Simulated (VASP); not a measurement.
Consider the following.

```xyz
2
Lattice="0.0000 2.9542 2.9542 2.9542 0.0000 2.9542 2.9542 2.9542 0.0000" Properties=species:S:1:pos:R:3 pbc="T T T"
Hg     0.0000     0.0000     0.0000
S      1.4771     1.4771     1.4771
```

These are r2SCAN+rVV10, VASP's PBE PAW potentials (set 64) (plane waves; VASP) values and carry that method's errors. Run with 400 eV cut-off, 10×10×10 Γ-centred mesh, first-order Methfessel-Paxton smearing of 0.10 eV, potentials Hg S.

Unless said otherwise, spin-orbit coupling is left out, though it shifts the bands of the heavy elements here.

### Question
What does the run give for the energy per atom (σ→0), band gap (on the k-mesh) with the smallest direct gap where there is one?

### Answer

The band gap (on the k-mesh) is none (metal, semimetal or under 0.01 eV) and the energy per atom (σ→0) is -28.640 eV/atom.

The structure comes from a measured HgS entry (F-43m) of the Crystallography Open Database, whose conditions weren't checked. It was relaxed first. The start is the result of an earlier pass.
